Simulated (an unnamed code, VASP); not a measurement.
# SrIrO2 in two plane-wave programs, part 2 of 2

One calculation is typed for both programs; each brings its own data sets. How far apart do they land? The cell is generated by rule, not measured, and may not be a known phase. The cell is taken from a series of runs on this material, whose earlier steps may have relaxed, scaled, displaced or heated it; both programs get it as it stands.

VASP 6.6.1 and the unnamed code.

So far: The starting structure; VASP: relaxation of cell and atoms, PBEsol.

The structure was built from a prototype and need not be the compound's stable phase.

### Step 3. The unnamed code: relaxation of cell and atoms, PBEsol

Level of this step: the unnamed code beside VASP: Kohn-Sham DFT, plane waves, PBEsol (unnamed code).

The unnamed code runs on its default PAW (the set named soft_2) files.

The same cell, functional, mesh and smearing now go to the unnamed code, which takes its cutoff from its data sets.

Contents of input.yaml:

```yaml
crystal:
  lattice:
    - [4.4, 0.0, 0.0]
    - [0.0, 4.4, 0.0]
    - [0.0, 0.0, 3.35]
  atoms:
    - { symbol: Sr, position: [0.5, 0.5, 0.5] }
    - { symbol: Ir, position: [0.0, 0.0, 0.0] }
    - { symbol: O, position: [0.5, 0.0, 0.0] }
    - { symbol: O, position: [0.0, 0.5, 0.0] }
kpoints:
  mp_grid: { grid: [6, 6, 6] }
hamiltonian:
  xc: pbesol
scf:
  occupations: { method: fermi_dirac, width: 0.02 }
relax:
  f_tol: 0.01
  max_steps: 80
  cell: {}
output:
  write_density: true
  write_potential: true
  elf: true
  volumetric_format: npy
```

Launch:

```
$ dft run input.yaml --threads 4 --pin off --max-ram 9216MiB --backend cpu --events-out ev --progress --plain --runs-dir out
```

Numbers of over 12 decimals in the logs are rounded to 6 here.

Log:

```text
Engine: dft, x86_64-unknown-linux-gnu
Pseudopotentials: kind: paw
Pseudopotential: Sr, paw, valence charge 10, recommended cutoff 420 eV (normal), Sr.paw
Pseudopotential: Ir, paw, valence charge 17, recommended cutoff 420 eV (normal), Ir.paw
Pseudopotential: O, paw, valence charge 6, recommended cutoff 420 eV (normal), O.paw
Functional definition: PBEsol
  exchange = pbesol_x
  correlation = pbesol_c
Crystal: 4 atoms, lattice volume = 64.856 Å³
Basis set: ecut = 420 eV, 1299 PW (Γ), exchange–correlation on 60×60×48 points (8 copies of the dense FFT grid, shifted against one another)
Bands: 24, of which v1, the nominal top of the filled ones, is band 20 counted from 1 (19 counted from 0)
Symmetry: 16 space group operations
Space group: P4/mmm (ITA 123), of the structure as read, at distance tolerance 4.0e-5 Å
k-points: 40 of 216
Non-local potential: Sr, projectors of the file, l = 0: 3, l = 1: 2, l = 2: 2
Non-local potential: Ir, projectors of the file, l = 0: 3, l = 1: 2, l = 2: 2, l = 3: 1
Non-local potential: O, projectors of the file, l = 0: 2, l = 1: 2, l = 2: 1
PAW form: soft (Blöchl's): semilocal exchange-correlation on the pseudo side does not see the compensation charge
PAW frozen core: Sr, regenerated for the run's functional, and the local potential with it (the file was generated under x = pbe(κ = 0.804, μ = 0.219515), c = pbe(β = 0.066725))
PAW frozen core: Ir, regenerated for the run's functional, and the local potential with it (the file was generated under x = pbe(κ = 0.804, μ = 0.219515), c = pbe(β = 0.066725))
PAW frozen core: O, regenerated for the run's functional, and the local potential with it (the file was generated under x = pbe(κ = 0.804, μ = 0.219515), c = pbe(β = 0.066725))
PAW one-centre angular grid: Sr, 110 points (default); XC on 64 Gauss nodes
PAW one-centre angular grid: Ir, 590 points (default); XC on 64 Gauss nodes
PAW one-centre angular grid: O, 110 points (default); XC on 64 Gauss nodes
Initial density: superposition of atomic densities (neutral atoms: chi_scale 0, normalization atom), corrected by the library's trained network
Initial wavefunctions: pseudopotential atomic-orbital guess
Functional: x = pbesol(κ = 0.804, μ = 0.123457), c = pbesol(β = 0.046)
SCF iter   1: F=—  HF=-16412.523236 eV  |F-HF|=—  |Δ(HF+E_count)|=         —  Δρ=1.94e-2  dr2=2.47e-1  ethr=1.77e-3  ⟨swp⟩=7.7  Hψ=4832  notcnv=0
preconditioner: auto → Kerker (q_TF=auto, 2.507 Å⁻¹)  [metal: Δε(μ)=0.014 eV  Ē_g=11.101 eV  σ=0.020 eV  W_gap=0.17  n_scr=18 (ndim 8)  ℏωp=24.8 eV  f_vac=0.000  D(μ)=4.94/eV (n_scr^D=62)]
SCF iter   2: F=—  HF=-16412.481050 eV  |F-HF|=—  |Δ(HF+E_count)|=   4.22e-2  Δρ=8.02e-3  dr2=5.57e-2  ethr=6.34e-4  ⟨swp⟩=2.0  Hψ=1423  notcnv=0  defer=2
SCF iter   3: F=—  HF=-16412.469752 eV  |F-HF|=—  |Δ(HF+E_count)|=   1.13e-2  Δρ=1.92e-3  dr2=2.21e-3  ethr=1.43e-4  ⟨swp⟩=2.0  Hψ=1497  notcnv=0  defer=3
SCF iter   4: F=—  HF=-16412.469218 eV  |F-HF|=—  |Δ(HF+E_count)|=   5.34e-4  Δρ=7.70e-4  dr2=4.34e-4  ethr=5.65e-6  ⟨swp⟩=2.0  Hψ=1466  notcnv=0  defer=3
SCF iter   5: F=—  HF=-16412.469118 eV  |F-HF|=—  |Δ(HF+E_count)|=   9.99e-5  Δρ=2.24e-4  dr2=3.46e-5  ethr=1.11e-6  ⟨swp⟩=2.5  Hψ=1435  notcnv=0  defer=3
SCF iter   6: F=—  HF=-16412.469022 eV  |F-HF|=—  |Δ(HF+E_count)|=   9.60e-5  Δρ=1.27e-4  dr2=9.65e-6  ethr=8.88e-8  ⟨swp⟩=2.0  Hψ=1382  notcnv=0  defer=3
SCF iter   7: F=—  HF=-16412.469021 eV  |F-HF|=—  |Δ(HF+E_count)|=   1.69e-6  Δρ=2.34e-5  dr2=5.66e-7  ethr=2.47e-8  ⟨swp⟩=2.0  Hψ=1285  notcnv=0  defer=3
SCF iter   8: F=—  HF=-16412.469020 eV  |F-HF|=—  |Δ(HF+E_count)|=   4.52e-8  Δρ=8.16e-6  dr2=1.09e-7  ethr=2.56e-10  ⟨swp⟩=9.3  Hψ=6518  notcnv=0
SCF iter   9: F=-16412.469020 eV  HF=-16412.469020 eV  |F-HF|=1.12e-8  |Δ(HF+E_count)|=   2.35e-8  Δρ=3.99e-6  dr2=1.62e-8  ethr=2.56e-10  ⟨swp⟩=8.6  Hψ=5857  notcnv=0
SCF 1 converged in 9 iterations: F = -16412.469020 eV  dr2 = 1.62e-8
  greatest PAW one-centre occupation: 1.000 electrons in one spin orbital (limit 2), on the Ir atom at site 1 (counted from 0), in its partial waves of l = 0
relax step   1: F+E_penalty+E_count = -16412.46902044 eV  Δ(F+E_penalty+E_count) = +0.000e0 eV  max|allowed force component| = 1.087e-29 eV/Å  Δτ_max = 0.0000 Å  P = -23.141 GPa  Ω = 64.856 Å³  (9 SCF iters, dr2 threshold 1.00e-7 eV, accepted)
[...]
relax step  11: F+E_penalty+E_count = -16413.91423914 eV  Δ(F+E_penalty+E_count) = -3.801e-4 eV  max|allowed force component| = 4.704e-29 eV/Å  Δτ_max = 0.0000 Å  P = +0.048 GPa  Ω = 55.850 Å³  stress off target by 6.91e-2 GPa  SCF on the basis re-selected at this cell (its energy is not comparable with the rows above)  (6 SCF iters)
[...]
relax step  12: F+E_penalty+E_count = -16413.91415816 eV  Δ(F+E_penalty+E_count) = +8.098e-5 eV  max|allowed force component| = 1.874e-30 eV/Å  Δτ_max = 0.0000 Å  P = +0.001 GPa  Ω = 55.878 Å³  energy of the carried Pulay correction = -8.697e-5 eV  (4 SCF iters, dr2 threshold 1.19e-8 eV, accepted)
[...]
relax step  13: F+E_penalty+E_count = -16413.91420796 eV  Δ(F+E_penalty+E_count) = -4.981e-5 eV  max|allowed force component| = 6.336e-30 eV/Å  Δτ_max = 0.0000 Å  P = +0.002 GPa  Ω = 55.878 Å³  stress off target by 4.37e-3 GPa  SCF on the basis re-selected at this cell (its energy is not comparable with the rows above)  (8 SCF iters)
basis re-selected at this cell: Δ(F+E_penalty+E_count) = -4.981e-5 eV, ΔP = +0.001 GPa vs the last step (what re-selecting the basis moved, of the pressure what is left beyond the Pulay correction that the steps carried, after the strain that the cell walked since its last selection, with what the two solves' SCF thresholds leave and, on support functions, any second-order correction that the steps lacked; it is no m [...]
SCF converged after 8 iterations
Free energy (F): -16413.914208 eV
Harris-Foulkes:  -16413.914208 eV  (|F-HF|=0.00e0)
Internal energy: -16413.911533 eV  (E = F + TS)
E sigma→0 (E₀):  -16413.912870 eV
Entropy (-TS):   -0.002675 eV (-0.669 meV/atom)
Fermi energy:    13.828320 eV
--- Per-component energies (eV) ---
  E_band       = -275.874748
  E_kinetic    = 1220.868028
  E_local      = -3002.429818  (includes V_loc(G=0)·N_el)
  E_nonlocal   = 377.888198
  E_hartree    = 1061.928564
  E_xc         = -583.550946
  E_vxc        = -647.886113  (∫ρ·V_xc dr)
  E_paw        = -12038.516734  (= ΣΔE_a)
  E_vpaw       = -348.177263  (= ΣTr[D̂ρ^β])
  E_aug_tail   = 0.005003  (compensation charges beyond the density's cutoff)
  E_ewald      = -3450.574037
  E_core_change = 0.470208  (= ΣΔE_core)
  E_smearing   = -0.002675  (= −TS)
  E_closure    = 0.000000  (closes the sum)
  Σ components = -16413.914208   (vs F -16413.914208, Δ=0.00e0)
--- Forces (eV/Å), atoms counted from 1 ---
  atom   1  Sr     0.00000000     0.00000000     0.00000000
  atom   2  Ir     0.00000000     0.00000000     0.00000000
  atom   3  O     -0.00000000    -0.00000000     0.00000000
  atom   4  O     -0.00000000    -0.00000000     0.00000000
  max |Σ_I F_I| component: 6.21e-30 eV/Å
--- Stress (GPa, compression-positive) ---
        0.000687      -0.000000      -0.000000
       -0.000000       0.000687       0.000000
       -0.000000       0.000000       0.004367
  P = ⅓ Tr σ = 0.0019 GPa (0.019 kbar)
--- Band table (eV; the first three rows and the last of 40) ---
  k-point 0: bands = [... 16 lower, 10.0935, 10.5602, 11.4739, 11.4739, 13.8871, 16.0829, 16.6160, 17.5419]
  k-point 1: bands = [... 16 lower, 10.6039, 10.7442, 11.3909, 11.3909, 13.8956, 16.1855, 17.3197, 18.1185]
  k-point 2: bands = [... 16 lower, 10.6940, 11.1949, 11.1949, 12.1226, 13.9090, 16.2911, 18.8480, 19.2633]
  k-point 39: bands = [... 16 lower, 13.4405, 13.7693, 13.9572, 13.9572, 14.5921, 18.5863, 18.5863, 20.0560]
--- Relaxed structure (10 steps of the walk, 10 accepted, 3 SCFs on fresh bases) ---
  F+E_penalty+E_count = -16413.91420796 eV   max|allowed force component| = 6.336e-30 eV/Å   (the final SCF, on the basis selected at the relaxed cell)
  cell:  # Å, volume = 55.8779 Å³
    - [3.939430, 0, 0]
    - [0, 3.939430, 0]
    - [0, 0, 3.600587]
  atoms:
    - { symbol: Sr, position: [0.5, 0.5, 0.5] }
    - { symbol: Ir, position: [0, 0, 0] }
    - { symbol: O, position: [0.5, 0, 0] }
    - { symbol: O, position: [0, 0.5, 0] }
```

The job ended after 9.6 s (4 threads of Intel Xeon Platinum 8488C (Sapphire Rapids), shared host; peak memory 0.48 GiB).

In the SCF lines HF is the Harris–Foulkes energy and dr2 the Hartree energy of the density residual, in eV; the loop may stop once dr2 is under the threshold and the program's other checks hold. Hψ counts applications of the Hamiltonian.

### Step 4. Side by side

Known differences besides the potentials themselves: the data sets hold 39 valence electrons in the unnamed code (on its default PAW (the set named soft_2) files) and 31 in VASP; the cutoff is 420 eV in the unnamed code and 600 eV in VASP; the unnamed code makes its cores anew for this functional, VASP keeps those of its PBE data sets; the unnamed code adds a Pulay correction to the stress that steers its cell, VASP none. Total energies have different zeros and are not compared.

Both answers:

```
                                         quantity  unnamed  VASP  difference
                                      volume (Å³)   55.88  56.32     -0.78 %
edge a after relaxation, in the typed setting (Å)   3.939  3.955     -0.40 %
edge c after relaxation, in the typed setting (Å)   3.601  3.600     +0.02 %
```

### Step 5. Summary of results

| Quantity | Value |
| --- | --- |
| difference in volume (relaxation of cell and atoms, PBEsol) | -0.78 % |

What this shows: The difference in volume is -0.78 % (relaxation of cell and atoms, PBEsol), within the 1.2 % picked in this series as the mark of a large difference, as far as the stopping tolerances let one tell. The data sets hold unlike numbers of valence electrons (39 in the unnamed code and 31 in VASP), so part of the differences may come from the potentials. How closely two codes agree says nothing of how well the functional describes the real material.

[Lines on the potential files, build, host, timing and source positions are cut from VASP's logs without a mark.]

[Logs are printed without paths, hosts, clocks, repeated set-up lines and the standing remarks that a program may print on its own settings, such as how far it seeks lower states.]

[Hosts, paths, dates, database ids (printed as entryN), source tags and the programs' standing remarks are cut or masked in the printed files.]

[VASP runs that did not converge can be left out without a line of their own.]
